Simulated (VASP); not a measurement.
Level of theory: PBE GGA, VASP's PBE PAW potentials (set 64) (plane waves; VASP 6.6.1).

VASP input:

POSCAR:
```
InSe
1.0
  4.1134460409   0.0000000000   0.0000000000
 -2.0567230204   3.5623487337   0.0000000000
  0.0000000000   0.0000000000  22.5032819709
In Se
2 2
Cartesian
  2.0567250772   1.1874483905   9.8362479480
  2.0567250772   1.1874483905  12.6670340229
 -0.0000020567   2.3749003432   8.5746103781
 -0.0000020567   2.3749003432  13.9286715928
```

**KPOINTS**
```
Automatic mesh
0
Gamma
6 6 1
0 0 0
```

### INCAR
```
# general
SYSTEM   =  InSe
PREC     =  Accurate
ENCUT    =  400   # plane-wave cut-off (eV)
LREAL    =  .FALSE.
LASPH    =  .TRUE.   # aspherical one-centre terms

# electronic loop
EDIFF    =  1E-6
NELM     =  100
ALGO     =  Normal
LMAXMIX  =  4   # l cut-off of mixed one-centre charges

# smearing
ISMEAR   =  0   # Gaussian
SIGMA    =  0.05

# functional
GGA      =  PE

# ions
IBRION   =  2   # conjugate gradients
NSW      =  60
ISIF     =  4   # ions and shape, fixed volume
EDIFFG   =  -0.02

# output
LWAVE    =  .FALSE.
LCHARG   =  .FALSE.
```

POTCAR, in this order: In_d Se (PBE.64 set). Program: vasp_std.

The cell holds a wide vacuum, so values per volume refer to the whole cell.

Task: Estimate the energy per atom (σ→0).

Result: 
| Item | Result |
|---|---|
| energy per atom (σ→0) | -342.8 kJ/mol of atoms |

**OSZICAR**
```
...
       N       E                     dE             d eps       ncg     rms          rms(c)
DAV:   1    -0.142113433461E+02    0.43134E-04   -0.14570E-01   322   0.233E+00    0.187E-01
DAV:   2    -0.142116397923E+02   -0.29645E-03   -0.74288E-03   385   0.866E-01    0.838E-02
DAV:   3    -0.142115125283E+02    0.12726E-03   -0.28818E-04   419   0.158E-01    0.565E-02
DAV:   4    -0.142114369037E+02    0.75625E-04   -0.13673E-04   403   0.121E-01    0.187E-02
DAV:   5    -0.142114329432E+02    0.39605E-05   -0.33244E-05   427   0.440E-02    0.110E-02
DAV:   6    -0.142114327443E+02    0.19883E-06   -0.23658E-06   281   0.138E-02
   8 F= -.14211433E+02 E0= -.14211433E+02  d E =-.934656E-03
```

The cell is a sheet with vacuum, built from a generated structure.
